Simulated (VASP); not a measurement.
## K$_{3}$IO (space group Pm-3m): computed properties

These are PBEsol GGA, VASP's PBE PAW potentials (set 64) (plane waves; VASP 6.6.1) values and carry that method's errors.

```json
{
  "space_group": "Pm-3m (221)",
  "cell": "a = b = c = 5.274 Å, α = β = γ = 90.00°",
  "volume_per_atom": "29.33 Å³/atom",
  "band gap (over mesh and band path)": "1.08 eV",
  "smallest direct gap (over mesh and band path)": "1.08 eV",
  "band_edge_character_without_spin_orbit_coupling": "direct, Γ to Γ",
  "band_gap_with_spin_orbit_coupling": "1.06 eV",
  "density": "2.95 g/cm³",
  "optical Γ-point spectrum": "67 (×3), 75 (×3), 135 (×3), 211 (×3) cm⁻¹"
}
```

```xyz
5
Lattice="5.2737 0.0000 0.0000 0.0000 5.2737 0.0000 0.0000 0.0000 5.2737" Properties=species:S:1:pos:R:3 pbc="T T T"
K      2.6369     0.0000     0.0000
K      0.0000     2.6369     0.0000
K      0.0000     0.0000     2.6369
I      2.6369     2.6369     2.6369
O      0.0000     0.0000     0.0000
```

Unless said otherwise, spin-orbit coupling is left out, though it shifts the bands of the heavy elements here.

The structure comes from a computed database's K3IO entry (Pm-3m); how it stands against other phases isn't given here. It was relaxed first. Symmetry was kept, so distortions that lower it aren't found.
